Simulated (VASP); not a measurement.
Shape and ions are relaxed at each volume.

Energy against volume of MnAs (NiAs type). All values below come from PBE GGA with D3 dispersion (zero damping), VASP's PBE PAW potentials (set 64) (plane waves; VASP 6.6.1).

```csv
V (Å³/atom),E (eV/atom)
14.462,-7.33709
14.923,-7.34772
15.385,-7.35013
15.847,-7.34506
16.308,-7.33495
```

**Question.** Fit a third-order Birch-Murnaghan equation of state.

**Answer.** 
```yaml
volume_per_atom: 15.28 Å^3/atom
bulk_modulus: 83.1 GPa
pressure_derivative_of_the_bulk_modulus: 6.46
```

The compound is MnAs in the NiAs type structure. It was relaxed first, which changed the volume by -11 %.
